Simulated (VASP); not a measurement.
These are PBE GGA + U (Dudarev), VASP's PBE PAW potentials (set 64) (plane waves; VASP 6.6.1) values and carry that method's errors.

Input for VASP

POSCAR:
```
Cu3Au
1.0
  3.7500000000   0.0000000000   0.0000000000
  0.0000000000   3.7500000000   0.0000000000
  0.0000000000   0.0000000000   3.7500000000
Cu Au
3 1
Cart
  0.0000000000   1.8750000000   1.8750000000
  1.8750000000   0.0000000000   1.8750000000
  1.8750000000   1.8750000000   0.0000000000
  0.0000000000   0.0000000000   0.0000000000
```

**KPOINTS**
```
Regular mesh
0
G
  7 7 7
```

### INCAR
```
SYSTEM = Cu3Au
PREC = Accurate
ENCUT = 400
EDIFF = 1E-6
NELM = 100
ALGO = Normal
LREAL = .FALSE.
LASPH = .TRUE.
ISMEAR = 1
SIGMA = 0.1
GGA = PE
LMAXMIX = 6
LWAVE = .FALSE.
LCHARG = .FALSE.
ISIF = 2
LDAU = .TRUE.
LDAUTYPE = 2
LDAUL = 2 -1
LDAUU = 3.0 0
LDAUJ = 0 0
LDAUPRINT = 1
LORBIT = 10
```

POTCAR, in this order: Cu Au (PBE.64 set). Program: vasp_std.

Unless said otherwise, spin-orbit coupling is left out, though it shifts the bands of the heavy elements here.

**Question.** What does the run give for the energy per atom (σ→0), pressure, band gap (on the k-mesh)?

**Answer.** 
| Item | Value |
|---|---|
| energy per atom (σ→0) | -2.883 eV/atom |
| band gap (on the k-mesh) | none (metal, semimetal or under 0.01 eV) |
| pressure | 2.05 GPa |

**OSZICAR**
```
...
DAV:   8    -0.115448027951E+02    0.49711E-01   -0.16912E-01  1452   0.109E+01    0.273E+00
DAV:   9    -0.115334452938E+02    0.11358E-01   -0.45025E-02  1638   0.515E+00    0.601E-01
DAV:  10    -0.115312594585E+02    0.21858E-02   -0.15750E-02  1684   0.333E+00    0.151E-01
DAV:  11    -0.115313358788E+02   -0.76420E-04   -0.13854E-03  1530   0.606E-01    0.520E-02
DAV:  12    -0.115313018328E+02    0.34046E-04   -0.15642E-04  1538   0.153E-01    0.984E-03
DAV:  13    -0.115313007667E+02    0.10660E-05   -0.20590E-05  1158   0.560E-02    0.367E-03
DAV:  14    -0.115313004648E+02    0.30193E-06   -0.19335E-07   572   0.722E-03
   1 F= -.11531300E+02 E0= -.11530317E+02  d E =-.294944E-02
```

The compound is Cu3Au in the L1_2 structure. The cell was not relaxed at this level. The run is one of a series of settings (LDAU = .TRUE., LDAUJ = 0 0, LDAUL = 2 -1, LDAUTYPE = 2, LDAUU = 3.0 0 against the base run), some of them coarse on purpose.
